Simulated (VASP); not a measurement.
Method: PBE GGA, VASP's PBE PAW potentials (set 64) (plane waves; VASP 6.6.1).

VASP ran on this input.

### INCAR
```
ALGO=Normal
EDIFF=1E-6
EDIFFG=-0.02
ENCUT=500
GGA=PE
IBRION=2
ISIF=3
ISMEAR=0
LASPH=.TRUE.
LCHARG=.FALSE.
LMAXMIX=4
LREAL=.FALSE.
LWAVE=.FALSE.
NELM=100
NSW=40
PREC=Accurate
PSTRESS=100
SIGMA=0.05
SYSTEM=CdS
```

File KPOINTS:
```
Automatic mesh
0
Gamma
8 8 8
0 0 0
```

POSCAR:
```
CdS
1.0
  0.0000000000   2.8367377252   2.8367377252
  2.8367377252   0.0000000000   2.8367377252
  2.8367377252   2.8367377252   0.0000000000
Cd S
1 1
Cart
  0.0000000000   0.0000000000   0.0000000000
  1.4183688626   1.4183688626   1.4183688626
```

POTCAR, in this order: Cd S (PBE.64 set). Program: vasp_std.

The run wrote:

**OSZICAR**
```
       N       E                     dE             d eps       ncg     rms          rms(c)
DAV:   1     0.110285046616E+03    0.11029E+03   -0.91556E+03   778   0.125E+03
DAV:   2    -0.184389046253E+01   -0.11213E+03   -0.10703E+03   874   0.294E+02
DAV:   3    -0.647027863975E+01   -0.46264E+01   -0.46158E+01   894   0.632E+01
DAV:   4    -0.650316359989E+01   -0.32885E-01   -0.32882E-01   849   0.531E+00
DAV:   5    -0.650363991985E+01   -0.47632E-03   -0.47632E-03   909   0.618E-01    0.102E+01
DAV:   6    -0.598596848206E+01    0.51767E+00   -0.10108E+00  1095   0.151E+01    0.771E+00
DAV:   7    -0.596377396825E+01    0.22195E-01   -0.25511E-01   789   0.410E+00    0.353E+00
DAV:   8    -0.596384237142E+01   -0.68403E-04   -0.27317E-02   794   0.262E+00    0.399E-01
DAV:   9    -0.596358287754E+01    0.25949E-03   -0.37904E-03   864   0.112E+00    0.110E-01
DAV:  10    -0.596367979242E+01   -0.96915E-04   -0.32205E-04   789   0.237E-01    0.652E-02
DAV:  11    -0.596373298479E+01   -0.53192E-04   -0.85262E-05   812   0.114E-01    0.343E-02
DAV:  12    -0.596373678718E+01   -0.38024E-05   -0.56309E-05   849   0.108E-01    0.955E-03
DAV:  13    -0.596373719112E+01   -0.40394E-06   -0.65638E-06   779   0.333E-02
   1 F= -.31141827E+01 E0= -.31141827E+01  d E =-.311418E+01
```

### OUTCAR
```
------------------------ aborting loop because EDIFF is reached ----------------------------------------
  FORCE on cell =-STRESS in cart. coord.  units (eV):
  Direction    XX          YY          ZZ          XY          YZ          ZX
  --------------------------------------------------------------------------------------
  Total        2.8375700      2.8375700      2.8375700      0.0000000      0.0000000     -0.0000000
  in kB       99.5794270     99.5794270     99.5794270      0.0000000      0.0000000     -0.0000000
  external PRESSURE =      -0.4205730 kB  Pullay stress =     100.0000000 kB
  volume of cell :       45.65
      direct lattice vectors                 reciprocal lattice vectors
     0.000000000  2.836737725  2.836737725    -0.176258804  0.176258804  0.176258804
     2.836737725  0.000000000  2.836737725     0.176258804 -0.176258804  0.176258804
     2.836737725  2.836737725  0.000000000     0.176258804  0.176258804 -0.176258804
  FREE ENERGIE OF THE ION-ELECTRON SYSTEM (eV)
  ---------------------------------------------------
  free  energy   TOTEN  =        -5.9637371911 eV

  energy  without entropy=       -5.9637371911  energy(sigma->0) =       -5.96373719
  enthalpy is  TOTEN    =        -3.1141827004 eV   P V=        2.8495544907

 reached required accuracy - stopping structural energy minimisation
```
(Selected blocks of OUTCAR.)

**OUTCAR**
```
 val. band max:        2.0729756094   @ k =   0.0000   0.0000   0.0000

 cond. band min:       3.3992671587   @ k =   0.0000   0.0000   0.0000


 Fermi energy:         2.3199294718

 k-point     1 :       0.0000    0.0000    0.0000
  band No.  band energies     occupation
      1     -10.8496      2.00000
      2      -6.0066      2.00000
      3      -6.0066      2.00000
      4      -6.0066      2.00000
      5      -5.4031      2.00000
      6      -5.4031      2.00000
      7       2.0730      2.00000
      8       2.0730      2.00000
      9       2.0730      2.00000
     10       3.3993      0.00000
     11       8.5807      0.00000
     12       8.5807      0.00000
     13       8.5807      0.00000

 k-point     2 :       0.1250    0.0000    0.0000
  band No.  band energies     occupation
      1     -10.7756      2.00000
      2      -5.9788      2.00000
      3      -5.9788      2.00000
      4      -5.9506      2.00000
      5      -5.4047      2.00000
      6      -5.4047      2.00000
      7       0.9925      2.00000
      8       1.9292      2.00000
      9       1.9292      2.00000
     10       4.2420      0.00000
     11       8.3533      0.00000
     12       8.8029      0.00000
     13       8.8029      0.00000

 k-point     3 :       0.2500    0.0000    0.0000
  band No.  band energies     occupation
      1     -10.5954      2.00000
      2      -5.9186      2.00000
      3      -5.9186      2.00000
      4      -5.7367      2.00000
      5      -5.3982      2.00000
      6      -5.3982      2.00000
      7      -0.6286      2.00000
      8       1.6074      2.00000
      9       1.6074      2.00000
     10       5.0260      0.00000
     11       8.4586      0.00000
     12       9.1341      0.00000
     13       9.1341      0.00000

 k-point     4 :       0.3750    0.0000    0.0000
  band No.  band energies     occupation
      1     -10.4152      2.00000
      2      -5.8723      2.00000
      3      -5.8723      2.00000
...
```

The compound is CdS in the zinc blende structure, a metastable form; wurtzite is the usual one at ambient pressure. It was relaxed first under an external pressure of 10 GPa, at which real CdS takes the rock salt structure; the relaxation keeps the zinc blende one.
